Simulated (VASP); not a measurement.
OSZICAR of a VASP run on NbN (rock salt):

### OSZICAR
```
       N       E                     dE             d eps       ncg     rms          rms(c)
DAV:   1     0.170983824309E+03    0.17098E+03   -0.10404E+04  2704   0.146E+03
DAV:   2    -0.135050074085E+02   -0.18449E+03   -0.17821E+03  3137   0.502E+02
DAV:   3    -0.233491181983E+02   -0.98441E+01   -0.94552E+01  3805   0.999E+01
DAV:   4    -0.239519095246E+02   -0.60279E+00   -0.59218E+00  4008   0.244E+01
DAV:   5    -0.239749761259E+02   -0.23067E-01   -0.23057E-01  4057   0.365E+00    0.129E+01
DAV:   6    -0.206672436230E+02    0.33077E+01   -0.15597E+01  4366   0.386E+01    0.460E+00
DAV:   7    -0.205332019962E+02    0.13404E+00   -0.78446E-01  3923   0.100E+01    0.279E+00
DAV:   8    -0.205221504198E+02    0.11052E-01   -0.17023E-01  3672   0.453E+00    0.850E-01
DAV:   9    -0.205184546088E+02    0.36958E-02   -0.34949E-02  3728   0.190E+00    0.453E-01
DAV:  10    -0.205186148151E+02   -0.16021E-03   -0.21349E-03  3863   0.601E-01    0.168E-01
DAV:  11    -0.205185175482E+02    0.97267E-04   -0.67624E-04  3514   0.269E-01    0.375E-02
DAV:  12    -0.205185164072E+02    0.11411E-05   -0.35791E-05  3787   0.734E-02    0.893E-03
DAV:  13    -0.205185167676E+02   -0.36046E-06   -0.19976E-06  4445   0.194E-02    0.791E-03
DAV:  14    -0.205185172590E+02   -0.49140E-06   -0.31027E-07  3015   0.822E-03    0.187E-03
DAV:  15    -0.205185172461E+02    0.12889E-07   -0.26230E-08  1767   0.280E-03
   1 F= -.21545570E+02 E0= -.21545336E+02  d E =-.702389E-03
```

Problem. Which electronic solver shows in the log?

Solution. It is blocked Davidson (ALGO = Normal, or the opening steps of other solvers). The INCAR had ALGO = Normal.

Problem. Can the final energy be trusted as converged?

Solution. Self-consistency was reached. It stopped with EDIFF = 1E-7, NELM = 100 (PBE GGA with D3 dispersion (Becke-Johnson damping), plane waves, VASP's PBE PAW potentials (set 64)).

The compound is NbN in the rock salt structure, the cubic δ form, which competes with hexagonal ones. It was relaxed first. VASP warned that the highest band is occupied, so more bands are needed.
